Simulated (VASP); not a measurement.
A cell of PdIn (CsCl type) near equilibrium:

```
InPd
1.0
    3.30636     0.00000     0.00000
    0.00000     3.30636     0.00000
    0.00000     0.00000     3.30636
In Pd
1 1
Cartesian
  1.65318   1.65318   1.65318
  0.00000   0.00000   0.00000
```

Level of theory: PBE GGA, VASP's PBE PAW potentials (set 64) (plane waves; VASP 6.6.1).

| run | ΔE (meV/atom) | σxx | σyy | σzz | largest shear component, with its sign (GPa) | largest force (eV/Å) |
|---|---|---|---|---|---|---|
| as it is | 0.0 | 0.26 | 0.26 | 0.26 | 0.00 | 0.000 |
| after one change | 2.2 | 0.30 | 0.39 | 0.39 | 0.00 | 0.176 |
Stress is in GPa, positive when the cell is compressed.

Question: What was changed between the two runs?
A) atom 2 (Pd) moved by 0.050 Å along x
B) biaxial strain of -4.0 % in the xz plane
C) biaxial strain of -2.0 % in the xy plane
D) isotropic strain of +1.5 %

Answer: A, atom 2 (Pd) moved by 0.050 Å along x

The compound is PdIn in the CsCl type structure. The electron count is odd and the run is not spin-polarised, which forces a metal.
